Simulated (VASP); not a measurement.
# Cs2AuCl4 (a cell with a defect) in VASP: single point with PBE

Aim: the single point of Cs2AuCl4 (a cell with a defect) with PBE.

Everything below comes from runs of VASP 6.6.1. Logs are shortened: lines on timing, memory, paths and dates and some standing lists are left out, and cuts for length are marked.

## 1. Starting point

The cell holds a defect, 7 atoms: a = 7.476 Å, b = 7.474 Å, c = 4.687 Å, α = 90.80°, β = 89.95°, γ = 89.57°.

The cell was built by a generator and needn't be a form met in nature.

## 2. Single point, PBE

File INCAR:

```
  ALGO = Fast
  EDIFF = 1E-6
  ENCUT = 520
  GGA = PE
  ISIF = 2
  ISMEAR = -1
  LASPH = True
  LCHARG = False
  LREAL = False
  LWAVE = False
  NBANDS = 38
  NELM = 100
  PREC = Accurate
  SIGMA = 0.1
```

File KPOINTS:

```
Automatic mesh
0
Gamma
  3 3 4
  0 0.5 0.5
```

File POSCAR:

```
Cs2AuCl4
1.0
    7.4755870000      0.0278250000      0.0034180000
    0.0278250000      7.4739890000     -0.0521020000
    0.0021570000     -0.0328750000      4.6873630000
Cs Au Cl
2 1 4
Direct
    0.9740980000      0.4961590000      0.4927460000
    0.5145270000      0.0180810000      0.4991690000
    0.9902060000      0.0171330000      0.9920430000
    0.2193170000      0.1939940000      0.9425050000
    0.7662120000      0.2274450000      0.0264110000
    0.7522240000      0.7776170000      0.0179430000
    0.2002970000      0.7632640000      0.9995210000
```

Potentials or basis: VASP PAW PBE potentials, release 64 (Cs_sv, Au, Cl).

Command:

```bash
$ cat potpaw_PBE.64/Cs_sv/POTCAR potpaw_PBE.64/Au/POTCAR potpaw_PBE.64/Cl/POTCAR > POTCAR
$ mpirun -np 1 vasp_std > vasp.out
```

OUTCAR:

```text
EDIFF = 1E-6
   ENCUT = 520
   GGA = PE
   ISIF = 2
   ISMEAR = -1
   LASPH = True
   LREAL = False
   NELM = 100
   PREC = Accurate

 ion  position               nearest neighbor table
   1  0.974  0.496  0.493-
   2  0.515  0.018  0.499-
   3  0.990  0.017  0.992-   4 2.19   5 2.29   7 2.45   6 2.54
   4  0.219  0.194  0.943-   3 2.19
   5  0.766  0.227  0.026-   3 2.29
   6  0.752  0.778  0.018-   3 2.54
   7  0.200  0.763  1.000-   3 2.45

  LATTYP: Found a triclinic cell.
 ALAT       =     8.7667965084
 B/A-ratio  =     0.5346854778
 C/A-ratio  =     0.8527219216
 COS(alpha) =     0.0008912616
 COS(beta)  =     0.0068209190
 COS(gamma) =     0.5227648495

  Lattice vectors:

 A1 = (   0.0299820000,   7.4411140000,   4.6352610000)
 A2 = (   0.0021570000,  -0.0328750000,   4.6873630000)
 A3 = (   7.4755870000,   0.0278250000,   0.0034180000)

Analysis of symmetry for initial positions (statically):
=====================================================================
 Subroutine PRICEL returns:
 Original cell was already a primitive cell.

 Routine SETGRP: Setting up the symmetry group for a
 triclinic supercell.

 Subroutine GETGRP returns: Found  1 space group operations
 (whereof  1 operations were pure point group operations)
 out of a pool of  2 trial point group operations.

The static configuration has the point symmetry C_1 .

Analysis of symmetry for dynamics (positions and initial velocities):
=====================================================================
 Subroutine PRICEL returns:
 Original cell was already a primitive cell.

 Routine SETGRP: Setting up the symmetry group for a
 triclinic supercell.

 Subroutine GETGRP returns: Found  1 space group operations
 (whereof  1 operations were pure point group operations)
 out of a pool of  2 trial point group operations.

The dynamic configuration has the point symmetry C_1 .

 Subroutine INISYM returns: Found  1 space group operations
 (whereof  1 operations are pure point group operations),
 and found     1 'primitive' translations

----------------------------------------------------------------------------------------

                                     Primitive cell

  volume of cell :     261.8780

  direct lattice vectors                    reciprocal lattice vectors
     7.475587000  0.027825000  0.003418000     0.133770645 -0.000498470 -0.000065054
     0.027825000  7.473989000 -0.052102000    -0.000498470  0.133805760  0.000938681
     0.002157000 -0.032875000  4.687363000    -0.000103086  0.001487670  0.213350050

  length of vectors
     7.475639565  7.474222396  4.687478780     0.133771589  0.133809981  0.213355261

  position of ions in fractional coordinates (direct lattice)
     0.974098000  0.496159000  0.492746000
     0.514527000  0.018081000  0.499169000
     0.990206000  0.017133000  0.992043000
     0.219317000  0.193994000  0.942505000
     0.766212000  0.227445000  0.026411000
     0.752224000  0.777617000  0.017943000
     0.200297000  0.763264000  0.999521000

  ion indices of the primitive-cell ions
   primitive index   ion index
                 1           1
                 2           2
                 3           3
                 4           4
                 5           5
                 6           6
                 7           7

----------------------------------------------------------------------------------------

 KPOINTS: Automatic mesh

Automatic generation of k-mesh.
 Grid dimensions read from file:
 generate k-points for:    3    3    4

 Generating k-lattice:

  Cartesian coordinates                     Fractional coordinates (reciprocal lattice)
     0.044590215 -0.000166157 -0.000021685     0.333333333  0.000000000  0.000000000
    -0.000166157  0.044601920  0.000312894     0.000000000  0.333333333  0.000000000
    -0.000025771  0.000371918  0.053337512     0.000000000 -0.000000000  0.250000000

  Length of vectors
     0.044590530  0.044603327  0.053338815

  Shift w.r.t. Gamma in fractional coordinates (k-lattice)
     0.000000000  0.500000000  0.500000000

 Subroutine IBZKPT returns following result:
 ===========================================

 Found     18 irreducible k-points:

 Following reciprocal coordinates:
            Coordinates               Weight
  0.000000  0.166667  0.125000      2.000000
  0.333333  0.166667  0.125000      2.000000
 -0.333333  0.166667  0.125000      2.000000
  0.000000  0.500000  0.125000      2.000000
  0.333333  0.500000  0.125000      2.000000
 -0.333333  0.500000  0.125000      2.000000
[... 10 lines left out ...]
  0.333333 -0.166667  0.375000      2.000000
 -0.333333 -0.166667  0.375000      2.000000
   k-points           NKPTS =     18   k-points in BZ     NKDIM =     18   number of bands    NBANDS=     38
   number of dos      NEDOS =    301   number of ions     NIONS =      7
   total plane-waves  NPLWV = 112896
   dimension x,y,z NGX =    56 NGY =   56 NGZ =   36
   dimension x,y,z NGXF=   112 NGYF=  112 NGZF=   72
   ions per type =               2   1   4
   NGX,Y,Z   is equivalent  to a cutoff of  12.45, 12.46, 12.77 a.u.
   NGXF,Y,Z  is equivalent  to a cutoff of  24.91, 24.91, 25.54 a.u.
 SYSTEM =  unknown system
   PREC   = accura    normal or accurate (medium, high low for compatibility)
   ISTART =      0    job   : 0-new  1-cont  2-samecut
   ICHARG =      2    charge: 1-file 2-atom 10-const
   ISPIN  =      1    spin polarized calculation?
   LNONCOLLINEAR =      F non collinear calculations
   LSORBIT =      F    spin-orbit coupling
   LASPH  =      T    aspherical Exc in radial PAW
   ENCUT  =  520.0 eV  38.22 Ry    6.18 a.u.  13.90 13.90  8.72*2*pi/ulx,y,z
   NELM   =    100;   NELMIN=  2; NELMDL= -5     # of ELM steps
   EDIFF  = 0.1E-05   stopping-criterion for ELM
   LREAL  =      F    real-space projection
   EDIFFG = 0.1E-04   stopping-criterion for IOM
   NSW    =      0    number of steps for IOM
   IBRION =     -1    ionic relax: 0-MD 1-quasi-New 2-CG
   NFREE  =      0    steps in history (QN), initial steepest desc. (CG)
   ISIF   =      2    stress and relaxation
   ISYM   =      2    0-nonsym 1-usesym 2-fastsym
   POTIM  = 0.5000    time-step for ionic-motion
   TEBEG  =    0.0;   TEEND  =   0.0 temperature during run
   PSTRESS=    0.0 pullay stress
   NELECT =      57.0000    total number of electrons
   NUPDOWN=      -1.0000    fix difference up-down
   EMIN   =  10.00;   EMAX   =-10.00  energy-range for DOS
   EFERMI =   0.00;   METHOD = LEGACY
   ISMEAR =    -1;   SIGMA  =   0.10  broadening in eV -4-tet -1-fermi 0-gaus
   EFERMI_NEDOS =   21; number of points for ismear=-14 and -15
   IALGO  =     68    algorithm
   IMIX   =      4    mixing-type and parameters
     AMIX     =   0.40;   BMIX     =  1.00
     AMIX_MAG =   1.60;   BMIX_MAG =  1.00
  volume/ion in A,a.u.               =      37.41       252.46
  Fermi-wavevector in a.u.,A,eV,Ry     =   0.984767  1.860940 13.194466  0.969766
  Thomas-Fermi vector in A             =   2.116024
   LORBIT       =      0    0 simple, 1 ext, 2 COOP (PROOUT), +10 PAW based schemes
   GGA     = PE    functional components
   LHFCALC =     F    Hartree Fock is set to
   AEXX    =    0.0000 exact exchange contribution
   IVDW    =     0    specifies the selected vdW correction
   LEPSILON=     F    determine dielectric tensor
   LRPA    =     F    only Hartree local field effects (RPA)
 non-spin polarized calculation
 RMM-DIIS sequential band-by-band and
  energy-cutoff  :      520.00
  volume of cell :      261.88
 maximum number of plane-waves:      7070
   NGX = 27   NGY = 27   NGZ = 17

 number of electron      57.0000006 magnetization

 Free energy of the ion-electron system (eV)
  ---------------------------------------------------
  ext. energy  EPLUGINS =         0.00000000
  ---------------------------------------------------
  free energy    TOTEN  =       -20.66693780 eV

  energy without entropy =      -20.55197108  energy(sigma->0) =      -20.60945444

 E-fermi :   1.2347     XC(G=0):  -7.3748

 val. band max:        1.2328428529   @ k =  -0.3333   0.1667   0.3750
 cond. band min:       1.2786873562   @ k =   0.0000   0.5000   0.1250
 fundamental gap:      0.0458445033
 Fermi energy:         1.2346831879

 k-point     1 :       0.0000    0.1667    0.1250
  band No.  band energies     occupation
      1     -20.0334      2.00000
      2     -19.9520      2.00000
      3     -14.7663      2.00000
      4     -14.4738      2.00000
      5     -13.7690      2.00000
      6     -13.5782      2.00000
[... 30 lines left out ...]
     37       7.0365      0.00000
     38       7.2410      0.00000

 k-point     2 :       0.3333    0.1667    0.1250
  band No.  band energies     occupation
      1     -20.0330      2.00000
      2     -19.9522      2.00000
      3     -14.7631      2.00000
      4     -14.4820      2.00000
      5     -13.7494      2.00000
      6     -13.5953      2.00000
[... 30 lines left out ...]
     37       6.8372      0.00000
     38       7.2684      0.00000

 k-point     3 :      -0.3333    0.1667    0.1250
  band No.  band energies     occupation
      1     -20.0330      2.00000
      2     -19.9522      2.00000
      3     -14.7688      2.00000
      4     -14.4767      2.00000
      5     -13.7483      2.00000
      6     -13.5950      2.00000
[... 30 lines left out ...]
     37       6.8366      0.00000
[... 535 lines left out ...]
 k-point    17 :       0.3333   -0.1667    0.3750
  band No.  band energies     occupation
      1     -20.0177      2.00000
      2     -19.9354      2.00000
      3     -14.7586      2.00000
      4     -14.4825      2.00000
      5     -13.7411      2.00000
      6     -13.5848      2.00000
[... 30 lines left out ...]
     37       7.3451      0.00000
     38       7.5015      0.00000

 k-point    18 :      -0.3333   -0.1667    0.3750
  band No.  band energies     occupation
      1     -20.0177      2.00000
      2     -19.9354      2.00000
      3     -14.7645      2.00000
      4     -14.4772      2.00000
      5     -13.7394      2.00000
      6     -13.5848      2.00000
[... 30 lines left out ...]
     37       7.2468      0.00000
     38       7.4524      0.00000

------------------------ aborting loop because EDIFF is reached ----------------------------------------

  FORCE on cell =-STRESS in cart. coord.  units (eV):
  Direction    XX          YY          ZZ          XY          YZ          ZX
  --------------------------------------------------------------------------------------
  -------------------------------------------------------------------------------------
  Total        8.0199229      6.5685666      1.6878269      0.9932614      0.0111725     -1.1053394
  in kB       49.0661283     40.1866866     10.3261753      6.0768029      0.0683537     -6.7624993
  external PRESSURE =      33.1929967 kB  Pullay stress =       0.0000000 kB

 VOLUME and BASIS-vectors are now :
 -----------------------------------------------------------------------------
  energy-cutoff  :      520.00
  volume of cell :      261.88
      direct lattice vectors                 reciprocal lattice vectors
     7.475587000  0.027825000  0.003418000     0.133770645 -0.000498470 -0.000065054
     0.027825000  7.473989000 -0.052102000    -0.000498470  0.133805760  0.000938681
     0.002157000 -0.032875000  4.687363000    -0.000103086  0.001487670  0.213350050

 POSITION                                       TOTAL-FORCE (eV/Angst)
 -----------------------------------------------------------------------------------
      7.29682      3.71919      2.28716         0.149291      0.193993      0.112914
      3.84797      0.13304      2.34060        -0.212405     -0.302453     -0.013141
      7.40499      0.12299      4.65256        -1.352914     -3.218568      0.281562
      1.64695      1.42503      4.40851         2.145361      2.289359     -0.118525
      5.73427      1.72037      0.11457        -1.079404      1.256721     -0.140769
      5.64499      5.83224      0.04616         0.010729      0.001792     -0.117216
      1.52073      5.67734      4.64603         0.339343     -0.220843     -0.004824
 -----------------------------------------------------------------------------------
    total drift:                               -0.000381     -0.000375     -0.000010

  FREE ENERGIE OF THE ION-ELECTRON SYSTEM (eV)
  ---------------------------------------------------
  free  energy   TOTEN  =       -20.6669377954 eV

  energy  without entropy=      -20.5519710772  energy(sigma->0) =      -20.60945444
```

Run time: 2.9 min. Hardware: 1 thread of Intel Xeon 6975P-C (Granite Rapids), shared host; peak memory 0.42 GiB.

Results:

```yaml
Free_energy: -20.6669 eV
Pressure: 3.3 GPa
Largest_force: 3.503 eV/Å
Band_gap_on_the_k_mesh: none (metal or under the smearing width)
```

Forces on the atoms (eV/Å):
```
Cs   0.149  0.194  0.113
Cs  -0.212 -0.302 -0.013
Au  -1.353 -3.219  0.282
Cl   2.145  2.289 -0.119
Cl  -1.079  1.257 -0.141
Cl   0.011  0.002 -0.117
Cl   0.339 -0.221 -0.005
```

Stress tensor (GPa, compression positive):
```
 4.91  0.61 -0.68
 0.61  4.02  0.01
-0.68  0.01  1.03
```

Caveat: an odd number of electrons without spin polarisation forces a metal; a magnetic or distorted state may lie lower.
